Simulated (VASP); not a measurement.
Computed with PBE GGA, VASP's PBE PAW potentials (set 64) (plane waves; VASP).

VASP input:

File KPOINTS:
```
kpoints
0
Gamma
  8 8 8
```

File POSCAR:
```
Li2Se
1
    0.0000000000     3.0000000000     3.0000000000
    3.0000000000     0.0000000000     3.0000000000
    3.0000000000     3.0000000000     0.0000000000
Li Se
2 1
Direct
  0.2500000000   0.2500000000   0.2500000000
  0.7500000000   0.7500000000   0.7500000000
  0.0000000000   0.0000000000   0.0000000000
```

INCAR:
```
SYSTEM = Li2Se
PREC = Accurate
ENCUT = 520
EDIFF = 1E-7
NELM = 100
ALGO = Normal
LREAL = .FALSE.
LASPH = .TRUE.
ISMEAR = 0
SIGMA = 0.01
GGA = PE
LMAXMIX = 4
LWAVE = .FALSE.
LCHARG = .FALSE.
LOPTICS = .TRUE.
NBANDS = 30
NEDOS = 1001
CSHIFT = 0.1
```

POTCAR, in this order: Li_sv Se (PBE.64 set). Program: vasp_std.

Problem. Predict the energy per atom (σ→0), band gap (on the k-mesh).

Solution. 
```
Quantity                          Result
------------------------  --------------
energy per atom (σ→0)     -3.711 eV/atom
band gap (on the k-mesh)         2.97 eV
```

OSZICAR:
```
...
DAV:   9    -0.111326004252E+02    0.29915E-03   -0.36717E-04  2140   0.544E-02    0.106E-01
DAV:  10    -0.111329057274E+02   -0.30530E-03   -0.29400E-04  1980   0.423E-02    0.218E-02
DAV:  11    -0.111329145655E+02   -0.88381E-05   -0.60789E-06  2328   0.926E-03    0.135E-02
DAV:  12    -0.111329158933E+02   -0.13278E-05   -0.42340E-06  1992   0.640E-03    0.265E-03
DAV:  13    -0.111329162047E+02   -0.31140E-06   -0.10648E-07  2230   0.101E-03    0.103E-03
DAV:  14    -0.111329161739E+02    0.30810E-07   -0.57511E-09  1494   0.293E-04
   1 F= -.11132916E+02 E0= -.11132916E+02  d E =-.578256E-50
 imaginary and real dielectric function
```

The compound is Li2Se in the antifluorite structure. The cell was not relaxed at this level.
